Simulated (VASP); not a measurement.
Here is the system:

```yaml
crystal:
  lattice:
    - [4.04573, 0.00000, 0.00000]
    - [0.00000, 4.04573, 0.00000]
    - [0.00000, 0.00000, 4.04573]
  atoms:
    - { symbol: Tl, position: [0.00000, 0.00000, 0.00000] }
    - { symbol: Br, position: [0.50000, 0.50000, 0.50000] }
```

Calculation: PBE GGA with spin-orbit coupling, VASP's PBE PAW potentials (set 64) (plane waves; VASP). Settings: 400 eV cut-off, 6×6×6 Γ-centred mesh, Gaussian smearing of 0.050 eV, potentials Tl_d Br.

Problem. The job: TlBr (CsCl type), 2 atoms, PBE+SOC, static run, 400 eV, 6×6×6 Γ-centred mesh, then bands along six high-symmetry lines with 8 k-points each. Roughly how much core time does it take on a busy server core?

Solution. About 50 core-seconds (one run on a shared machine, a rough figure). The time includes the band lines. The mesh had 20 irreducible k-points, and the run had 28 bands, up to 2456 plane-wave coefficients per band (both spinor components counted) and 13 electronic steps.

The compound is TlBr in the CsCl type structure. It was relaxed first.
